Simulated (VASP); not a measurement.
**KH (distorted wurtzite), PBE single-point calculation: the unnamed code's output and VASP's**

```yaml
crystal:
  lattice:
    - [4.93710, -0.07020, 0.02500]
    - [-2.52940, 4.05320, -0.08260]
    - [0.02960, -0.09610, 5.72980]
  atoms:
    - { symbol: K, position: [0.30680, 0.69030, 0.92290] }
    - { symbol: K, position: [0.67830, 0.36730, 0.43730] }
    - { symbol: H, position: [0.33540, 0.68480, 0.42510] }
    - { symbol: H, position: [0.66320, 0.32240, 0.94870] }
```

The unnamed code printed

```
SCF 1 converged in 6 iterations: F = -3107.932484 eV  dr2 = 2.80e-8
  greatest PAW one-centre occupation: 0.988 electrons in one spin orbital (limit 2), on the K atom at site 0 (counted from 0), in its partial waves of l = 0
SCF converged after 6 iterations
Free energy (F): -3107.932484 eV
Harris-Foulkes:  -3107.932484 eV  (|F-HF|=1.20e-7)
Internal energy: -3107.932484 eV  (E = F + TS)
E sigma→0 (E₀):  -3107.932484 eV
Fermi energy:    2.136329 eV
--- Per-component energies (eV) ---
  E_band       = -260.764588
  E_kinetic    = 533.634484
  E_local      = -1396.799506  (includes V_loc(G=0)·N_el)
  E_nonlocal   = 27.989088
  E_hartree    = 492.822436
  E_xc         = -287.946064
  E_vxc        = -352.439200  (∫ρ·V_xc dr)
  E_paw        = -1564.519119  (= ΣΔE_a)
  E_vpaw       = -58.789969  (= ΣTr[D̂ρ^β])
  E_aug_tail   = -0.002215  (compensation charges beyond the density's cutoff)
  E_ewald      = -913.111589
  E_smearing   = -0.000000  (= −TS)
  E_closure    = -0.000000  (closes the sum)
  Σ components = -3107.932484   (vs F -3107.932484, Δ=0.00e0)
--- Forces (eV/Å), atoms counted from 1 ---
  atom   1  K      0.17424495    -0.18544682     0.12039465
  atom   2  K     -0.06719595    -0.01831164    -0.08054680
  atom   3  H      0.00090810    -0.01589710     0.07255624
  atom   4  H     -0.10796022     0.21966615    -0.11240121
  max |Σ_I F_I| component: 1.06e-5 eV/Å
--- Stress (GPa, compression-positive) ---
       -0.475155       0.443120      -0.073457
        0.443120       0.482855       0.286604
       -0.073457       0.286604      -0.357734
  P = ⅓ Tr σ = -0.1167 GPa (-1.167 kbar)
--- Band table (eV; the first three rows and the last of 76) ---
  k-point 0: bands = ["-28.7117", "-28.6541", "-12.3121", "-12.2228", "-12.2089", "-12.1509", "-12.0908", "-12.0572", "-1.1317", "0.2677", "5.7273", "6.1326", "6.6335", "7.0700", "7.3110"]
  k-point 1: bands = ["-28.7086", "-28.6571", "-12.2840", "-12.2131", "-12.2023", "-12.1574", "-12.1016", "-12.0958", "-0.8722", "0.1620", "5.4998", "6.0141", "6.5382", "6.8600", "6.9841"]
  k-point 2: bands = ["-28.7052", "-28.6605", "-12.2317", "-12.2009", "-12.1917", "-12.1782", "-12.1491", "-12.1139", "-0.3183", "-0.2485", "5.4455", "5.8496", "6.4689", "6.5987", "6.8900"]
  k-point 75: bands = ["-28.7031", "-28.6589", "-12.3209", "-12.3015", "-12.2037", "-12.1270", "-12.1165", "-12.0940", "0.2620", "0.3292", "4.0068", "4.1139", "6.7358", "6.8305", "7.4439"]
```

The two codes use different PAW datasets and cutoffs. VASP's cell holds 20 valence electrons and the unnamed code's 20. The unnamed code's stress includes a Pulay correction; VASP's doesn't.

What does VASP give for the same cell and level of theory?

gap between bands v and c on the k mesh 3.33 eV; least direct gap on the k mesh 3.47 eV; pressure -0.1 GPa; largest force 0.28 eV/Å.

From OUTCAR

```
k-points           NKPTS =     76   k-points in BZ     NKDIM =     76   number of bands    NBANDS=     18

   NELECT =      20.0000    total number of electrons

   dimension x,y,z NGX =    40 NGY =   36 NGZ =   48
   dimension x,y,z NGXF=    80 NGYF=   72 NGZF=   96

  energy-cutoff  :      520.00
  volume of cell :      113.61
      direct lattice vectors                 reciprocal lattice vectors
     4.937100000 -0.070200000  0.025000000     0.204356193  0.127550592  0.001083575
    -2.529400000  4.053200000 -0.082600000     0.003519440  0.248999685  0.004158032
     0.029600000 -0.096100000  5.729800000    -0.000840902  0.003033022  0.174581375

 k-points in reciprocal lattice and weights: KPOINTS created by Atomic Simulation Env
   0.00000000  0.00000000  0.00000000       0.007
   0.16666667  0.00000000  0.00000000       0.014
   0.33333333  0.00000000  0.00000000       0.014
   0.50000000  0.00000000  0.00000000       0.007
  -0.00000000  0.16666667  0.00000000       0.014
   0.16666667  0.16666667 -0.00000000       0.014
   0.33333333  0.16666667  0.00000000       0.014
   0.50000000  0.16666667 -0.00000000       0.014
   ...

 E-fermi :  -1.4952

 k-point     1 :       0.0000    0.0000    0.0000
  band No.  band energies     occupation
      1     -31.1892      2.00000
      2     -31.1314      2.00000
      3     -14.7889      2.00000
      4     -14.6999      2.00000
      5     -14.6860      2.00000
      6     -14.6282      2.00000
      7     -14.5670      2.00000
      8     -14.5340      2.00000
      9      -3.6067      2.00000
     10      -2.2033      2.00000
     11       3.2569      0.00000
     12       3.6622      0.00000
     13       4.1622      0.00000
     14       4.6006      0.00000
     15       4.8438      0.00000
     16       5.2315      0.00000
     17       5.3872      0.00000
     18       5.6602      0.00000

 k-point     2 :       0.1667    0.0000    0.0000
  band No.  band energies     occupation
      1     -31.1871      2.00000
      2     -31.1322      2.00000
      3     -14.7732      2.00000
      4     -14.7122      2.00000
      5     -14.6924      2.00000
      6     -14.6291      2.00000
      7     -14.5822      2.00000
      8     -14.5485      2.00000
      9      -3.4106      2.00000
     10      -2.1480      2.00000
     11       2.5640      0.00000
     12       3.4588      0.00000
     13       4.3620      0.00000
     14       4.5645      0.00000
     15       5.0527      0.00000
     16       5.0859      0.00000
     17       5.3432      0.00000
     18       5.8778      0.00000

 k-point     3 :       0.3333    0.0000    0.0000
  band No.  band energies     occupation
      1     -31.1827      2.00000
      2     -31.1342      2.00000
      3     -14.7465      2.00000
      4     -14.7242      2.00000
      5     -14.7008      2.00000
      6     -14.6455      2.00000
      7     -14.5990      2.00000
      8     -14.5876      2.00000
      9      -2.9396      2.00000
     10      -2.0904      2.00000
     11       1.7354      0.00000
     12       3.4844      0.00000
     13       4.1477      0.00000
     14       4.5701      0.00000
     15       4.8786      0.00000
     16       4.9686      0.00000
     17       5.6955      0.00000
     18       6.5657      0.00000

 k-point     4 :       0.5000    0.0000    0.0000
  band No.  band energies     occupation
      1     -31.1803      2.00000
      2     -31.1354      2.00000
      3     -14.7532      2.00000
      4     -14.7172      2.00000
      5     -14.6837      2.00000
      6     -14.6559      2.00000
      7     -14.6252      2.00000
      8     -14.6012      2.00000
      9      -2.6067      2.00000
     10      -2.1421      2.00000
     11       1.4178      0.00000
     12       3.5354      0.00000
     13       4.1406      0.00000
     14       4.3997      0.00000
     15       4.7713      0.00000
     16       5.2056      0.00000
     17       6.0829      0.00000
     18       6.3109      0.00000

 k-point     5 :      -0.0000    0.1667    0.0000
  band No.  band energies     occupation
      1     -31.1871      2.00000
      2     -31.1320      2.00000
      3     -14.7732      2.00000
      4     -14.7128      2.00000
      5     -14.6965      2.00000
      6     -14.6304      2.00000
      7     -14.5805      2.00000
      8     -14.5475      2.00000
      9      -3.3983      2.00000
     10      -2.1497      2.00000
     11       2.6182      0.00000
     12       3.4568      0.00000
     13       4.1683      0.00000
     14       4.4533      0.00000
     15       5.0559      0.00000
     16       5.1742      0.00000
     17       5.3451      0.00000
     18       6.0164      0.00000

 ...

  Total       -0.3522392      0.3316602     -0.2651256      0.3173472      0.2031805     -0.0520187
  in kB       -4.9676050      4.6773808     -3.7390483      4.4755260      2.8654406     -0.7336162
  external PRESSURE =      -1.3430908 kB  Pullay stress =       0.0000000 kB

 POSITION                                       TOTAL-FORCE (eV/Angst)
 -----------------------------------------------------------------------------------
     -0.20402      2.68770      5.23868         0.175521     -0.187438      0.120359
      2.43273      1.39910      2.49226        -0.067958     -0.017644     -0.080060
     -0.06365      2.71123      2.38756         0.001607     -0.016299      0.072189
      2.48689      1.16902      5.42581        -0.109169      0.221380     -0.112488
 -----------------------------------------------------------------------------------
    total drift:                               -0.000112     -0.000075     -0.000037

  FREE ENERGIE OF THE ION-ELECTRON SYSTEM (eV)
  ---------------------------------------------------
  free  energy   TOTEN  =        -9.4785659562 eV

  energy  without entropy=       -9.4785659562  energy(sigma->0) =       -9.47856596
```

Run time: the PBE single point behind this (4 atoms in its input) took 2.5 min (wall time) on one MPI rank of Intel Xeon Platinum 8488C. Launch command: `mpirun -np 1 vasp_std`. The host was shared with other jobs, which can slow a run.
